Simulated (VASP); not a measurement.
# AlRh3 (P6mm) in VASP: a series of runs, part 2 of 2

VASP 6.6.1.

## Step 5: Single point, PBE

File INCAR:

```
  ALGO = Normal
  EDIFF = 1E-6
  ENCUT = 500
  GGA = PE
  GGA_COMPAT = F
  ISIF = 2
  ISMEAR = 0
  LASPH = T
  LCHARG = T
  LELF = T
  LREAL = F
  LVHAR = T
  LWAVE = F
  NBANDS = 58
  NELM = 120
  PREC = Accurate
  SIGMA = 0.2
```

File KPOINTS:

```
k-points
0
Gamma
  6 4 4
```

File POSCAR:

```
AlRh3
1.0
   -4.2386156712      0.0000000000      0.0000000000
    0.0000000000      0.0000000000     -4.9120463097
    0.0000000000     -7.3414976963      0.0000000000
Al Rh
2 6
Direct
    1.0000000000      0.1213707183      1.0000000000
    0.5000000000      0.1213707183      0.5000000000
    0.5000000000      0.6280474192      0.5000000000
    0.0000000000      0.6280474192      1.0000000000
    0.0000000000      0.3816462913      0.6666666667
    0.5000000000      0.3816462913      0.1666666667
    0.5000000000      0.3816462913      0.8333333333
    1.0000000000      0.3816462913      0.3333333333
```

Potentials or basis: VASP PAW PBE potentials, release 64 (Al, Rh_pv).

Launch:

```
$ cat potpaw_PBE.64/Al/POTCAR potpaw_PBE.64/Rh_pv/POTCAR > POTCAR
$ mpirun -np 1 vasp_std > vasp.out
```

OUTCAR:

```text
EDIFF = 1E-6
   ENCUT = 500
   GGA = PE
   ISIF = 2
   ISMEAR = 0
   LASPH = T
   LREAL = F
   NELM = 120
   PREC = Accurate

 ion  position               nearest neighbor table
   1  0.000  0.121  0.000-   4 2.42   4 2.49   5 2.76   8 2.76   7 2.76   6 2.76   6 2.76   7 2.76

   2  0.500  0.121  0.500-   3 2.42   3 2.49   6 2.76   7 2.76   5 2.76   8 2.76   5 2.76   8 2.76

   3  0.500  0.628  0.500-   2 2.42   2 2.49   7 2.73   6 2.73   8 2.73   5 2.73   5 2.73   8 2.73

   4  0.000  0.628  0.000-   1 2.42   1 2.49   8 2.73   5 2.73   6 2.73   7 2.73   6 2.73   7 2.73

   5  0.000  0.382  0.667-   7 2.45   7 2.45   8 2.45   4 2.73   3 2.73   3 2.73   1 2.76   2 2.76
                             2 2.76
   6  0.500  0.382  0.167-   8 2.45   8 2.45   7 2.45   3 2.73   4 2.73   4 2.73   2 2.76   1 2.76
                             1 2.76
   7  0.500  0.382  0.833-   5 2.45   5 2.45   6 2.45   3 2.73   4 2.73   4 2.73   2 2.76   1 2.76
                             1 2.76
   8  0.000  0.382  0.333-   6 2.45   6 2.45   5 2.45   4 2.73   3 2.73   3 2.73   1 2.76   2 2.76
                             2 2.76

  LATTYP: Found a simple orthorhombic cell.
 ALAT       =     4.2386156712
 B/A-ratio  =     1.1588798539
 C/A-ratio  =     1.7320508076

  Lattice vectors:
[... 216 lines left out ...]
      2     -40.1486      2.00000
      3     -40.1480      2.00000
      4     -40.0084      2.00000
      5     -39.6834      2.00000
      6     -39.5506      2.00000
[... 1453 lines left out ...]
     57       9.3652      0.00000
     58       9.3652      0.00000

 [... further k-points ...]

------------------------ aborting loop because EDIFF is reached ----------------------------------------

  FORCE on cell =-STRESS in cart. coord.  units (eV):
  Direction    XX          YY          ZZ          XY          YZ          ZX
  --------------------------------------------------------------------------------------
  -------------------------------------------------------------------------------------
  Total        0.0923430      0.1349495      0.1784163      0.0000000      0.0000000      0.0000000
  in kB        0.9679293      1.4145256      1.8701395      0.0000000      0.0000000      0.0000000
  external PRESSURE =       1.4175315 kB  Pullay stress =       0.0000000 kB

 VOLUME and BASIS-vectors are now :
 -----------------------------------------------------------------------------
  energy-cutoff  :      500.00
  volume of cell :      152.85
      direct lattice vectors                 reciprocal lattice vectors
    -4.238615671  0.000000000  0.000000000    -0.235926085  0.000000000  0.000000000
     0.000000000  0.000000000 -4.912046310     0.000000000  0.000000000 -0.203581143
     0.000000000 -7.341497696  0.000000000     0.000000000 -0.136211989  0.000000000

 POSITION                                       TOTAL-FORCE (eV/Angst)
 -----------------------------------------------------------------------------------
      0.00000      0.00000     -0.59618         0.000000      0.000000      0.001523
     -2.11931     -3.67075     -0.59618         0.000000      0.000000      0.001523
     -2.11931     -3.67075     -3.08500        -0.000000      0.000000      0.000029
      0.00000      0.00000     -3.08500        -0.000000      0.000000      0.000029
      0.00000     -4.89433     -1.87466         0.000000      0.014867     -0.000776
     -2.11931     -1.22358     -1.87466         0.000000      0.014867     -0.000776
     -2.11931     -6.11791     -1.87466        -0.000000     -0.014867     -0.000776
      0.00000     -2.44717     -1.87466        -0.000000     -0.014867     -0.000776
 -----------------------------------------------------------------------------------
    total drift:                               -0.000000     -0.000010      0.001620

  FREE ENERGIE OF THE ION-ELECTRON SYSTEM (eV)
  ---------------------------------------------------
  free  energy   TOTEN  =       -48.7444911079 eV

  energy  without entropy=      -48.5650794962  energy(sigma->0) =      -48.65478530
```

Wall time 6.7 min (1 thread of Intel Xeon 8259CL, shared host); peak memory 0.37 GiB.

What came out:

* Free energy: -48.7445 eV
* Pressure: 0.1 GPa
* Largest force: 0.015 eV/Å
* Band gap on the k mesh: zero (bands 48 and 49 overlap by 0.32 eV)

Forces in eV/Å, atoms in the order of the input:
```
Al   0.000  0.000  0.002
Al   0.000  0.000  0.002
Rh   0.000  0.000  0.000
Rh   0.000  0.000  0.000
Rh   0.000  0.015 -0.001
Rh   0.000  0.015 -0.001
Rh   0.000 -0.015 -0.001
Rh   0.000 -0.015 -0.001
```

## Step 6: Overview

| task | spin | cell | k mesh | smearing | gap on the mesh (eV) | pressure (GPa) | largest force (eV/Å) |
| --- | --- | --- | --- | --- | --- | --- | --- |
| relaxation of cell and atoms | off | relaxed from a = 3.915, b = 3.915, c = 4.724 Å, angles 90.0, 90.0, 120.0°, 4 atoms, atomic positions A | 6 × 6 × 4 | gaussian 0.1 eV | none | 0.2 | 0.02 |
| single point | off | a = 4.239, b = 4.239, c = 4.912 Å, angles 90.0, 90.0, 120.0°, 4 atoms, atomic positions B | 12 × 12 × 10 | gaussian 0.1 eV | none | 0.1 | 0.01 |
| single point | collinear, ferromagnetic start | a = 4.238, b = 4.238, c = 4.915 Å, angles 90.0, 90.0, 120.0°, 4 atoms, atomic positions B | 6 × 6 × 4 | gaussian 0.1 eV | none | 0.1 | 0.01 |
| single point | off | a = 4.239, b = 4.912, c = 7.341 Å, 8 atoms, atomic positions C | 6 × 4 × 4 | gaussian 0.2 eV | none | 0.1 | 0.01 |

Alike in all rows: level PBE; potentials or basis VASP PAW PBE potentials, release 64 (Al, Rh_pv); cutoff (eV) 500.

Total energies depend on the potentials used, so only differences within one code and one set of settings carry meaning.
